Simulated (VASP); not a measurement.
Method: r2SCAN meta-GGA, VASP's PBE PAW potentials (set 64) (plane waves; VASP).

VASP input:

**KPOINTS**
```
K-points
0
Gamma
 8 8 8
```

POSCAR:
```
PbS
1
    0.0000000000     3.0159905978     3.0159905978
    2.9861293047     0.0298612930     2.9861293047
    2.9861293047     2.9861293047     0.0298612930
Pb S
1 1
Direct
  0.0000000000   0.0000000000   0.0000000000
  0.5000000000   0.5000000000   0.5000000000
```

### INCAR
```
SYSTEM = PbS
PREC = Accurate
ENCUT = 480
EDIFF = 1E-7
NELM = 100
ALGO = Normal
LREAL = .FALSE.
LASPH = .TRUE.
ISMEAR = 0
SIGMA = 0.05
METAGGA = R2SCAN
LMIXTAU = .TRUE.
LMAXMIX = 4
LWAVE = .FALSE.
LCHARG = .FALSE.
ISIF = 2
```

POTCAR, in this order: Pb_d S (PBE.64 set). Program: vasp_std.

Output

**OSZICAR**
```
       N       E                     dE             d eps       ncg     rms          rms(c)
DAV:   1     0.993522521271E+02    0.99352E+02   -0.95815E+03  2686   0.144E+03
DAV:   2    -0.576330348137E+02   -0.15699E+03   -0.15320E+03  2882   0.355E+02
DAV:   3    -0.703674269563E+02   -0.12734E+02   -0.12372E+02  3464   0.105E+02
DAV:   4    -0.706987513306E+02   -0.33132E+00   -0.33111E+00  2980   0.201E+01
DAV:   5    -0.707113492342E+02   -0.12598E-01   -0.12598E-01  3864   0.377E+00    0.452E+00
DAV:   6    -0.654378760322E+02    0.52735E+01   -0.29543E+00  3260   0.329E+01    0.398E+00
DAV:   7    -0.654935853700E+02   -0.55709E-01   -0.72880E-01  2726   0.114E+01    0.217E+00
DAV:   8    -0.655000191305E+02   -0.64338E-02   -0.68980E-01  2660   0.713E+00    0.797E-01
DAV:   9    -0.656075770484E+02   -0.10756E+00   -0.20135E-01  2672   0.408E+00    0.653E-01
DAV:  10    -0.656070828355E+02    0.49421E-03   -0.47122E-02  3008   0.231E+00    0.402E-01
DAV:  11    -0.656064543248E+02    0.62851E-03   -0.15915E-02  2696   0.113E+00    0.954E-02
DAV:  12    -0.656105864969E+02   -0.41322E-02   -0.29186E-03  2780   0.583E-01    0.109E-01
DAV:  13    -0.656104071402E+02    0.17936E-03   -0.11208E-03  2912   0.366E-01    0.107E-01
DAV:  14    -0.656106330875E+02   -0.22595E-03   -0.28300E-04  3140   0.207E-01    0.345E-02
DAV:  15    -0.656107844275E+02   -0.15134E-03   -0.20475E-04  2798   0.178E-01    0.138E-02
DAV:  16    -0.656107723004E+02    0.12127E-04   -0.27008E-05  3194   0.612E-02    0.499E-03
DAV:  17    -0.656107833074E+02   -0.11007E-04   -0.97624E-06  2780   0.381E-02    0.583E-03
DAV:  18    -0.656107823246E+02    0.98278E-06   -0.65020E-07  3368   0.865E-03    0.404E-03
DAV:  19    -0.656107832289E+02   -0.90425E-06   -0.58065E-07  2780   0.642E-03    0.108E-03
DAV:  20    -0.656107826596E+02    0.56926E-06   -0.11339E-07  2080   0.365E-03    0.490E-04
DAV:  21    -0.656107827541E+02   -0.94504E-07   -0.15980E-08  1504   0.129E-03
   1 F= -.65610783E+02 E0= -.65610783E+02  d E =-.327347E-17
```

OUTCAR:
```
------------------------ aborting loop because EDIFF is reached ----------------------------------------
  FORCE on cell =-STRESS in cart. coord.  units (eV):
  Direction    XX          YY          ZZ          XY          YZ          ZX
  --------------------------------------------------------------------------------------
  Total        0.0133038      0.0167696      0.0167696     -0.0000000     -0.1372152     -0.0000000
  in kB        0.4002905      0.5045706      0.5045706     -0.0000000     -4.1285782     -0.0000000
  external PRESSURE =       0.4698106 kB  Pullay stress =       0.0000000 kB
  volume of cell :       53.25
      direct lattice vectors                 reciprocal lattice vectors
     0.000000000  3.015990598  3.015990598    -0.167440840  0.165783010  0.165783010
     2.986129305  0.029861293  2.986129305     0.167440840 -0.169132162  0.169132162
     2.986129305  2.986129305  0.029861293     0.167440840  0.169132162 -0.169132162
  FREE ENERGIE OF THE ION-ELECTRON SYSTEM (eV)
  ---------------------------------------------------
  free  energy   TOTEN  =       -65.6107827541 eV

  energy  without entropy=      -65.6107827541  energy(sigma->0) =      -65.61078275
```
(Selected blocks of OUTCAR.)

The compound is PbS in the rock salt structure. This cell was strained or had an atom moved on purpose.
